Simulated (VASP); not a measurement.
A convergence study with VASP on TaC (rock salt): one setting is varied, all else stays as given below, so the limit is that of these other settings. The cell's lengths are 1 % over those of the tabulated start and one atom is moved, so it is off equilibrium.

```
CELL_PARAMETERS angstrom
      0.00000     2.25230     2.25230
      2.25230     0.00000     2.25230
      2.25230     2.25230     0.00000
ATOMIC_POSITIONS crystal
  Ta 0.00000 0.00000 0.00000
  C  0.48655 0.51345 0.51345
```

Calculation: PBEsol GGA, VASP's PBE PAW potentials (set 64) (plane waves; VASP 6.6.1). The tightest run used: 1000 eV cut-off, 16×16×16 Γ-centred mesh, first-order Methfessel-Paxton smearing of 0.10 eV, potentials Ta_pv C.

Question: The settings run are ENCUT = 250; ENCUT = 300; ENCUT = 350; ENCUT = 400; ENCUT = 450; ENCUT = 500; ENCUT = 550; ENCUT = 600; ENCUT = 650; ENCUT = 700; ENCUT = 750; ENCUT = 800; ENCUT = 850; ENCUT = 1000. From which on does the stress (every component) stay within 0.5 GPa of the tightest run?

Answer: From ENCUT = 450 on: it is off by 0.22 there and by no more than 0.5 in any finer run, while ENCUT = 400 is off by 1.04.
```json
[
 {"setting": "ENCUT = 250", "E (eV/atom)": "-11.7449", "pressure (GPa)": "-27.25", "plane waves": "214", "difference judged (GPa)": "14.77"},
 {"setting": "ENCUT = 300", "E (eV/atom)": "-11.7384", "pressure (GPa)": "-20.01", "plane waves": "290", "difference judged (GPa)": "7.51"},
 {"setting": "ENCUT = 350", "E (eV/atom)": "-11.7350", "pressure (GPa)": "-15.81", "plane waves": "349", "difference judged (GPa)": "3.31"},
 {"setting": "ENCUT = 400", "E (eV/atom)": "-11.7364", "pressure (GPa)": "-13.53", "plane waves": "431", "difference judged (GPa)": "1.04"},
 {"setting": "ENCUT = 450", "E (eV/atom)": "-11.7349", "pressure (GPa)": "-12.72", "plane waves": "531", "difference judged (GPa)": "0.22"},
 {"setting": "ENCUT = 500", "E (eV/atom)": "-11.7340", "pressure (GPa)": "-12.51", "plane waves": "604", "difference judged (GPa)": "0.01"},
 {"setting": "ENCUT = 550", "E (eV/atom)": "-11.7340", "pressure (GPa)": "-12.52", "plane waves": "692", "difference judged (GPa)": "0.02"},
 {"setting": "ENCUT = 600", "E (eV/atom)": "-11.7345", "pressure (GPa)": "-12.58", "plane waves": "778", "difference judged (GPa)": "0.08"},
 {"setting": "ENCUT = 650", "E (eV/atom)": "-11.7351", "pressure (GPa)": "-12.61", "plane waves": "882", "difference judged (GPa)": "0.11"},
 {"setting": "ENCUT = 700", "E (eV/atom)": "-11.7356", "pressure (GPa)": "-12.61", "plane waves": "982", "difference judged (GPa)": "0.11"},
 {"setting": "ENCUT = 750", "E (eV/atom)": "-11.7359", "pressure (GPa)": "-12.59", "plane waves": "1090", "difference judged (GPa)": "0.09"},
 {"setting": "ENCUT = 800", "E (eV/atom)": "-11.7363", "pressure (GPa)": "-12.56", "plane waves": "1211", "difference judged (GPa)": "0.06"},
 {"setting": "ENCUT = 850", "E (eV/atom)": "-11.7364", "pressure (GPa)": "-12.53", "plane waves": "1304", "difference judged (GPa)": "0.03"},
 {"setting": "ENCUT = 1000", "E (eV/atom)": "-11.7364", "pressure (GPa)": "-12.50", "plane waves": "1676", "difference judged (GPa)": "0.00"}
]
```

Left out are rungs that failed or repeat a setting and relaxations that didn't move; long series are thinned to 24 rows.

The compound is TaC in the rock salt structure. The cell was not relaxed at this level, it is distorted from the ideal structure. The electron count is odd and the run is not spin-polarised, which forces a metal.
